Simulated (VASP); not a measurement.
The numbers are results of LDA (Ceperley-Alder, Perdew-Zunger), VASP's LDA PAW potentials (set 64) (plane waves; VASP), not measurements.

VASP input:

INCAR:
```
ALGO = Normal
CSHIFT = 0.1
EDIFF = 1E-7
ENCUT = 400
ISMEAR = 0
LASPH = .TRUE.
LCHARG = .FALSE.
LMAXMIX = 4
LOPTICS = .TRUE.
LREAL = .FALSE.
LWAVE = .FALSE.
NBANDS = 54
NEDOS = 1001
NELM = 100
PREC = Accurate
SIGMA = 0.01
SYSTEM = PbI2
```

**POSCAR**
```
PbI2
1
    2.2296276001     1.2872757556     6.8640936228
   -2.2296276001     1.2872757556     6.8640936228
    0.0000000000    -2.5745524109     6.8640936115
Pb I
1 2
Direct
  1.0000000000   1.0000000000   0.0000000000
  0.7576433183   0.7576433183   0.7576433183
  0.2423566817   0.2423566817   0.2423566817
```

KPOINTS:
```
Automatic mesh
0
Gamma
  11 11 11
```

POTCAR, in this order: Pb_d I (LDA.64 set). Program: vasp_std.

Output

### OSZICAR
```
       N       E                     dE             d eps       ncg     rms          rms(c)
DAV:   1     0.224937888441E+03    0.22494E+03   -0.81668E+03 15792   0.378E+02
DAV:   2     0.153908175763E+02   -0.20955E+03   -0.18951E+03 17016   0.134E+02
DAV:   3    -0.931099428763E+01   -0.24702E+02   -0.24121E+02 18860   0.504E+01
DAV:   4    -0.101582137149E+02   -0.84722E+00   -0.84572E+00 19666   0.968E+00
DAV:   5    -0.101913100311E+02   -0.33096E-01   -0.33092E-01 23186   0.197E+00    0.406E+00
DAV:   6    -0.100528174180E+02    0.13849E+00   -0.19509E-01 24276   0.152E+00    0.265E+00
DAV:   7    -0.100409462549E+02    0.11871E-01   -0.63547E-02 23640   0.601E-01    0.866E-01
DAV:   8    -0.100399260341E+02    0.10202E-02   -0.81582E-03 22116   0.360E-01    0.147E-01
DAV:   9    -0.100399223697E+02    0.36644E-05   -0.54964E-04 21152   0.624E-02    0.617E-02
DAV:  10    -0.100399314410E+02   -0.90713E-05   -0.56750E-05 24554   0.203E-02    0.286E-02
DAV:  11    -0.100399298921E+02    0.15489E-05   -0.89783E-06 23920   0.854E-03    0.869E-03
DAV:  12    -0.100399298723E+02    0.19764E-07   -0.10034E-06 19680   0.294E-03    0.198E-03
DAV:  13    -0.100399298815E+02   -0.92291E-08   -0.16348E-07 19184   0.105E-03
   1 F= -.10039930E+02 E0= -.10039930E+02  d E =-.138377E-29
 imaginary and real dielectric function
```

OUTCAR:
```
------------------------ aborting loop because EDIFF is reached ----------------------------------------
  FORCE on cell =-STRESS in cart. coord.  units (eV):
  Direction    XX          YY          ZZ          XY          YZ          ZX
  --------------------------------------------------------------------------------------
  Total        0.0101970      0.0101970     -0.0069543      0.0000000      0.0000000      0.0000000
  in kB        0.1382117      0.1382117     -0.0942593      0.0000000      0.0000000      0.0000000
  external PRESSURE =       0.0607214 kB  Pullay stress =       0.0000000 kB
  volume of cell :      118.21
      direct lattice vectors                 reciprocal lattice vectors
     2.229627600  1.287275756  6.864093623     0.224252696  0.129472358  0.048561892
    -2.229627600  1.287275756  6.864093623    -0.224252696  0.129472358  0.048561892
     0.000000000 -2.574552411  6.864093612     0.000000000 -0.258944717  0.048561875
 POSITION                                       TOTAL-FORCE (eV/Angst)
 -----------------------------------------------------------------------------------
      0.00000      0.00000      0.00000         0.000000      0.000000      0.000000
      0.00000     -0.00000     15.60160         0.000000      0.000000     -0.014969
      0.00000     -0.00000      4.99068         0.000000     -0.000000      0.014969
 -----------------------------------------------------------------------------------
    total drift:                                0.000000      0.000000      0.000000
  FREE ENERGIE OF THE ION-ELECTRON SYSTEM (eV)
  ---------------------------------------------------
  free  energy   TOTEN  =       -10.0399298815 eV

  energy  without entropy=      -10.0399298815  energy(sigma->0) =      -10.03992988

 plasma frequency squared (from intraband transitions) (eV^2)
  --------------------------------------------------------------------------------------
       0.000       0.000       0.000
      -0.000       0.000      -0.000
       0.000      -0.000       0.000

 plasma frequency squared (from interband transitions, int dw w eps(2)(w)) (eV^2)
  --------------------------------------------------------------------------------------
     269.210       0.000      -0.000      -0.000       0.000       0.000
      -0.000       0.000     269.210       0.000      -0.000       0.000
       0.000      -0.000      -0.000       0.000     269.469       0.000
```
(Selected blocks of OUTCAR.)

The dielectric response may not be converged in the k-mesh; for small gaps it tends to come out too large.

The structure comes from a computed database's PbI2 entry (R-3m); how it stands against other phases isn't given here. It was relaxed first, which changed the volume by -13 %.
